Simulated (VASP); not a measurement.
A cell of AlB2 (AlB2 type) near equilibrium:

```
CELL_PARAMETERS angstrom
      1.49891    -2.59619     0.00000
      1.49891     2.59619     0.00000
      0.00000     0.00000     3.27111
ATOMIC_POSITIONS crystal
  Al 0.00000 0.00000 0.00000
  B  0.33333 0.66667 0.50000
  B  0.66667 0.33333 0.50000
```

Method: PBEsol GGA, VASP's PBE PAW potentials (set 64) (plane waves; VASP 6.6.1).

```
run               ΔE (meV/atom)    σxx    σyy    σzz  largest shear component, with its sign (GPa)  largest force (eV/Å)
----------------  -------------  -----  -----  -----  --------------------------------------------  --------------------
as it is                    0.0   0.38   0.38  -1.52                                          0.00                 0.000
after one change            1.3  -2.95  -2.95  -3.50                                          0.00                 0.000
```
Stress is in GPa, positive when the cell is compressed.

Q: Which change was made?
A) atom 3 (B) moved by -0.100 Å along y
B) uniaxial strain of -1.0 % along z
C) biaxial strain of -3.0 % in the xy plane
D) isotropic strain of +0.5 %

A: D, isotropic strain of +0.5 %

The compound is AlB2 in the AlB2 type structure. The electron count is odd and the run is not spin-polarised, which forces a metal.
